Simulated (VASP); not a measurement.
A run of VASP 6.6.1 is set up as follows.

Contents of INCAR:

```
ALGO     = Fast           # electronic algorithm
DIPOL    = 0.5 0.5 0.495
EDIFF    = 1E-7           # SCF threshold, eV
ENCUT    = 520            # plane-wave cutoff, eV
GGA      = PE             # functional
IDIPOL   = 3            
ISIF     = 2              # what is computed and relaxed
ISMEAR   = 0              # smearing method
IVDW     = 12             # dispersion correction
LASPH    = True           # aspherical terms in the spheres
LCHARG   = False          # write CHGCAR
LDIPOL   = True         
LREAL    = False          # projectors in reciprocal space
LWAVE    = False          # write WAVECAR
NBANDS   = 24             # bands
NELM     = 80             # most SCF steps
PREC     = Accurate       # precision mode
SIGMA    = 0.1            # smearing width, eV
```

KPOINTS

```
k-points
0
Gamma
  12 12 1
```

Contents of POSCAR:

```
PbCF2
1.0
    3.9727091462      0.0000000000      0.0000000000
   -1.9863545731      3.4404670424      0.0000000000
    0.0000000000      0.0000000000     32.0000000000
C Pb F
1 1 2
Direct
    0.3333333333      0.6666666667      0.5099587036
    0.6666666667      0.3333333333      0.4891264050
    0.3333333333      0.6666666667      0.5532597360
    0.6666666667      0.3333333333      0.4257801554
```

Potentials or basis: VASP PAW PBE potentials, release 64 (C, Pb_d, F).

Command:

```sh
$ cat potpaw_PBE.64/C/POTCAR potpaw_PBE.64/Pb_d/POTCAR potpaw_PBE.64/F/POTCAR > POTCAR
$ mpirun -np 1 vasp_std > vasp.out
```

Question: Estimate the band gap on the k mesh.

Answer: None (metal or under the smearing width).

Question: What does it give for the dispersion energy per atom?

Answer: -0.077 eV.

Question: What does it give for the largest force?

Answer: 0.346 eV/Å.

Forces on the atoms (eV/Å):
```
C    0.000  0.000 -0.337
Pb   0.000  0.000  0.089
F    0.000  0.000  0.346
F    0.000  0.000 -0.099
```

Spin-orbit coupling is left out, which matters for the levels of Pb.

The PBE+D3(BJ) single point behind this (4 atoms in its input) took 5.2 min of wall time on one MPI rank of Intel Xeon Platinum 8488C (Sapphire Rapids). The host was shared with other jobs.
